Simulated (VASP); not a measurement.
OSZICAR of a VASP run on FeCo (space group Pm-3m):

File OSZICAR:
```
       N       E                     dE             d eps       ncg     rms          rms(c)
DAV:   1     0.511646314907E+02    0.51165E+02   -0.59719E+03 47136   0.956E+02
DAV:   2    -0.176937511926E+02   -0.68858E+02   -0.62605E+02 43736   0.193E+02
DAV:   3    -0.189797369164E+02   -0.12860E+01   -0.12768E+01 54272   0.353E+01
DAV:   4    -0.189968703189E+02   -0.17133E-01   -0.17132E-01 58200   0.321E+00
DAV:   5    -0.189970760574E+02   -0.20574E-03   -0.20574E-03 55440   0.310E-01    0.169E+01
DAV:   6    -0.175573874429E+02    0.14397E+01   -0.99718E+00 45688   0.621E+01    0.793E+00
DAV:   7    -0.179143642134E+02   -0.35698E+00   -0.41005E+00 54584   0.425E+01    0.128E+01
DAV:   8    -0.173210171435E+02    0.59335E+00   -0.29389E+00 55600   0.325E+01    0.419E+00
DAV:   9    -0.172990511431E+02    0.21966E-01   -0.68321E-02 63640   0.435E+00    0.175E+00
DAV:  10    -0.172848598482E+02    0.14191E-01   -0.59268E-03 62792   0.129E+00    0.394E-01
DAV:  11    -0.172842206348E+02    0.63921E-03   -0.60958E-04 53816   0.410E-01    0.941E-02
DAV:  12    -0.172841806224E+02    0.40012E-04   -0.85350E-05 50744   0.148E-01    0.451E-02
DAV:  13    -0.172841790818E+02    0.15406E-05   -0.13270E-05 57728   0.628E-02    0.208E-02
DAV:  14    -0.172841794214E+02   -0.33960E-06   -0.21366E-06 25464   0.214E-02
   1 F= -.17284179E+02 E0= -.17253467E+02  d E =-.614245E-01  mag=     4.3021
```

### Question
Which electronic solver shows in the log?

### Answer
It is blocked Davidson (ALGO = Normal, or the opening steps of other solvers). The INCAR had ALGO = Normal.

### Question
How was spin treated?

### Answer
Collinear spin (ISPIN = 2): the summary line carries one mag value, 4.30 μB in the cell.

### Question
Can the final energy be trusted as converged?

### Answer
The run converged. It stopped with EDIFF = 1E-6, NELM = 100 (LDA (Ceperley-Alder, Perdew-Zunger), plane waves, VASP's LDA PAW potentials (set 64)).   The run has a spin-polarised start.

The structure comes from a computed database's FeCo entry; how it stands against other phases isn't given here. The cell was not relaxed at this level. The run is one of a series of settings (KPOINTS 28×28×28 Γ-centred mesh against the base run), some of them coarse on purpose.
